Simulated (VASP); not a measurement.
Method: r2SCAN meta-GGA, VASP's PBE PAW potentials (set 64) (plane waves; VASP 6.6.1).

VASP ran on this input.

**INCAR**
```
SYSTEM  =  Rb
PREC  =  Accurate; ENCUT  =  480; LREAL  =  .FALSE.
LASPH  =  .TRUE.
EDIFF  =  1E-7; NELM  =  100; ALGO  =  Normal
LMAXMIX  =  4; LMIXTAU  =  .TRUE.
ISMEAR  =  1; SIGMA  =  0.1
METAGGA  =  R2SCAN
ISIF  =  2
LWAVE  =  .FALSE.; LCHARG  =  .FALSE.
```

### KPOINTS
```
Automatic mesh
0
Gamma
8 8 8
```

POSCAR:
```
Rb
1
   -2.9312643301     2.9312643301     2.8737885589
    2.9312643301    -2.9312643301     2.8737885589
    2.9312643301     2.9312643301    -2.8737885589
Rb
1
Direct
  0.0000000000   0.0000000000   0.0000000000
```

POTCAR, in this order: Rb_sv (PBE.64 set). Program: vasp_std.

What VASP printed:

### OUTCAR
```
 ion  position               nearest neighbor table
   1  0.000  0.000  0.000-
  LATTYP: Found a body centered tetragonal cell.
 ALAT       =     5.8625286602
 C/A-ratio  =     0.9803921569
 Subroutine PRICEL returns:
 Original cell was already a primitive cell.
 Subroutine GETGRP returns: Found 16 space group operations
The static configuration has the point symmetry D_4h.
The dynamic configuration has the point symmetry D_4h.
 Subroutine INISYM returns: Found 16 space group operations
 Subroutine IBZKPT returns following result:
 Found     59 irreducible k-points:

 Following reciprocal coordinates:
            Coordinates               Weight
  0.000000  0.000000  0.000000      1.000000
  0.125000  0.000000  0.000000      8.000000
  0.250000  0.000000  0.000000      8.000000
  0.375000  0.000000 -0.000000      8.000000
  0.500000  0.000000  0.000000      4.000000
  0.125000  0.125000  0.000000      8.000000
  0.250000  0.125000 -0.000000     16.000000
  0.375000  0.125000  0.000000     16.000000
  0.500000  0.125000  0.000000     16.000000
...
```

**OSZICAR**
```
       N       E                     dE             d eps       ncg     rms          rms(c)
DAV:   1     0.310600041423E+02    0.31060E+02   -0.32168E+03   944   0.779E+02
DAV:   2    -0.138869773437E+02   -0.44947E+02   -0.44587E+02  1016   0.145E+02
DAV:   3    -0.168693205670E+02   -0.29823E+01   -0.29789E+01  1272   0.420E+01
DAV:   4    -0.169976425594E+02   -0.12832E+00   -0.12782E+00  1608   0.691E+00
DAV:   5    -0.169982686227E+02   -0.62606E-03   -0.62571E-03  1456   0.444E-01    0.925E-01
DAV:   6    -0.145399671630E+02    0.24583E+01   -0.12275E+00   944   0.574E+00    0.748E-01
DAV:   7    -0.137019175046E+02    0.83805E+00   -0.32849E-01   944   0.570E+00    0.582E-01
DAV:   8    -0.141448040112E+02   -0.44289E+00   -0.17578E-01   944   0.506E+00    0.429E-01
DAV:   9    -0.137753418239E+02    0.36946E+00   -0.78596E-02  1008   0.388E+00    0.150E-01
DAV:  10    -0.139077945469E+02   -0.13245E+00   -0.15968E-01  1160   0.349E+00    0.191E-01
DAV:  11    -0.139175513973E+02   -0.97569E-02   -0.60797E-03  1536   0.905E-01    0.185E-01
DAV:  12    -0.137968114888E+02    0.12074E+00   -0.85085E-02   960   0.277E+00    0.786E-02
DAV:  13    -0.139269308594E+02   -0.13012E+00   -0.72545E-02   944   0.259E+00    0.467E-02
DAV:  14    -0.139270495569E+02   -0.11870E-03   -0.95170E-04  1472   0.362E-01    0.511E-02
DAV:  15    -0.139186978264E+02    0.83517E-02   -0.14780E-02   944   0.183E+00    0.253E-02
DAV:  16    -0.139219611617E+02   -0.32633E-02   -0.19316E-03   944   0.687E-01    0.211E-02
DAV:  17    -0.139116320144E+02    0.10329E-01   -0.20521E-02   944   0.154E+00    0.297E-02
DAV:  18    -0.139115829262E+02    0.49088E-04   -0.32008E-04  1504   0.114E-01    0.295E-02
DAV:  19    -0.139116656627E+02   -0.82736E-04   -0.10578E-04  1064   0.110E-01    0.291E-02
DAV:  20    -0.139119844673E+02   -0.31880E-03   -0.20286E-04  1000   0.188E-01    0.342E-02
DAV:  21    -0.139122135116E+02   -0.22904E-03   -0.12088E-04   960   0.130E-01    0.316E-02
DAV:  22    -0.139115616936E+02    0.65182E-03   -0.81823E-04   952   0.291E-01    0.311E-02
DAV:  23    -0.139116283015E+02   -0.66608E-04   -0.64656E-05   960   0.853E-02    0.337E-02
DAV:  24    -0.139116908360E+02   -0.62535E-04   -0.26376E-05  1184   0.643E-02    0.332E-02
DAV:  25    -0.139115437284E+02    0.14711E-03   -0.15828E-04   952   0.113E-01    0.259E-02
DAV:  26    -0.139115747136E+02   -0.30985E-04   -0.24103E-05   960   0.641E-02    0.205E-02
DAV:  27    -0.139115097512E+02    0.64962E-04   -0.12722E-04   944   0.161E-01    0.123E-02
DAV:  28    -0.139115051451E+02    0.46061E-05   -0.16897E-05   960   0.530E-02    0.101E-02
DAV:  29    -0.139115192715E+02   -0.14126E-04   -0.34897E-06  1104   0.256E-02    0.932E-03
DAV:  30    -0.139115287359E+02   -0.94644E-05   -0.26706E-06  1024   0.196E-02    0.749E-03
DAV:  31    -0.139115385840E+02   -0.98481E-05   -0.29453E-06  1032   0.222E-02    0.552E-03
DAV:  32    -0.139115429225E+02   -0.43386E-05   -0.13659E-06   976   0.153E-02    0.428E-03
DAV:  33    -0.139115490723E+02   -0.61497E-05   -0.43065E-06   984   0.266E-02    0.296E-03
DAV:  34    -0.139115497392E+02   -0.66698E-06   -0.10109E-06  1072   0.125E-02    0.152E-03
DAV:  35    -0.139115503036E+02   -0.56438E-06   -0.54883E-07  1008   0.120E-02    0.873E-04
DAV:  36    -0.139115505856E+02   -0.28196E-06   -0.19881E-07   992   0.502E-03    0.608E-04
DAV:  37    -0.139115503443E+02    0.24126E-06   -0.10736E-07   968   0.342E-03    0.447E-04
DAV:  38    -0.139115504873E+02   -0.14296E-06   -0.99567E-08   992   0.488E-03    0.256E-04
DAV:  39    -0.139115502470E+02    0.24024E-06   -0.70710E-08   944   0.266E-03    0.134E-04
DAV:  40    -0.139115502510E+02   -0.39267E-08   -0.17602E-08  1064   0.187E-03
   1 F= -.13911550E+02 E0= -.13911215E+02  d E =-.100439E-02
```

OUTCAR:
```
------------------------ aborting loop because EDIFF is reached ----------------------------------------
  FORCE on cell =-STRESS in cart. coord.  units (eV):
  Direction    XX          YY          ZZ          XY          YZ          ZX
  --------------------------------------------------------------------------------------
  Total       -0.0504425     -0.0504425     -0.0681715      0.0000000     -0.0000000      0.0000000
  in kB       -0.8182432     -0.8182432     -1.1058307      0.0000000     -0.0000000      0.0000000
  external PRESSURE =      -0.9141057 kB  Pullay stress =       0.0000000 kB
  volume of cell :       98.77
      direct lattice vectors                 reciprocal lattice vectors
    -2.931264330  2.931264330  2.873788559     0.000000000  0.170574859  0.173986356
     2.931264330 -2.931264330  2.873788559     0.170574859  0.000000000  0.173986356
     2.931264330  2.931264330 -2.873788559     0.170574859  0.170574859  0.000000000
 POSITION                                       TOTAL-FORCE (eV/Angst)
 -----------------------------------------------------------------------------------
      0.00000      0.00000      0.00000         0.000000      0.000000      0.000000
 -----------------------------------------------------------------------------------
    total drift:                               -0.000000     -0.000000      0.000000
  FREE ENERGIE OF THE ION-ELECTRON SYSTEM (eV)
  ---------------------------------------------------
  free  energy   TOTEN  =       -13.9115502510 eV

  energy  without entropy=      -13.9105458576  energy(sigma->0) =      -13.91121545
```
(Selected blocks of OUTCAR.)

**OUTCAR**
```
 val. band max:       -0.1080723476   @ k =   0.2500   0.2500   0.0000

 cond. band min:      -0.0284736159   @ k =  -0.3750   0.3750   0.2500


 Fermi energy:        -0.0620266279

 k-point     1 :       0.0000    0.0000    0.0000
  band No.  band energies     occupation
      1     -30.2327      2.00000
      2     -13.7283      2.00000
      3     -13.7283      2.00000
      4     -13.7283      2.00000
      5      -2.0940      2.00000
      6       3.8562      0.00000
      7       3.9617      0.00000
      8       3.9617      0.00000

 k-point     2 :       0.1250    0.0000    0.0000
  band No.  band energies     occupation
      1     -30.2322      2.00000
      2     -13.7393      2.00000
      3     -13.7319      2.00000
      4     -13.7284      2.00000
      5      -1.9111      2.00000
      6       3.5713      0.00000
      7       3.6324      0.00000
      8       4.0725      0.00000

 k-point     3 :       0.2500    0.0000    0.0000
  band No.  band energies     occupation
      1     -30.2311      2.00000
      2     -13.7656      2.00000
      3     -13.7407      2.00000
      4     -13.7285      2.00000
      5      -1.3841      2.00000
      6       2.5516      0.00000
      7       3.1689      0.00000
      8       4.5365      0.00000

 k-point     4 :       0.3750    0.0000   -0.0000
  band No.  band energies     occupation
      1     -30.2301      2.00000
      2     -13.7915      2.00000
      3     -13.7495      2.00000
      4     -13.7287      2.00000
      5      -0.5791      2.00000
      6       1.4870     -0.00000
      7       2.8284      0.00000
      8       4.6883      0.00000

 k-point     5 :       0.5000    0.0000    0.0000
  band No.  band energies     occupation
      1     -30.2296      2.00000
      2     -13.8021      2.00000
      3     -13.7531      2.00000
      4     -13.7288      2.00000
      5       0.2714     -0.00003
      6       0.5717     -0.00000
      7       2.7082      0.00000
...
```

The compound is Rb in the bcc structure. This cell was stretched on purpose by 2% along x and y, with z held fixed. The 8×8×8 mesh is coarse for this metal at 0.1 eV smearing, so the small difference between the stresses along x and z, even its sign, shouldn't be trusted.
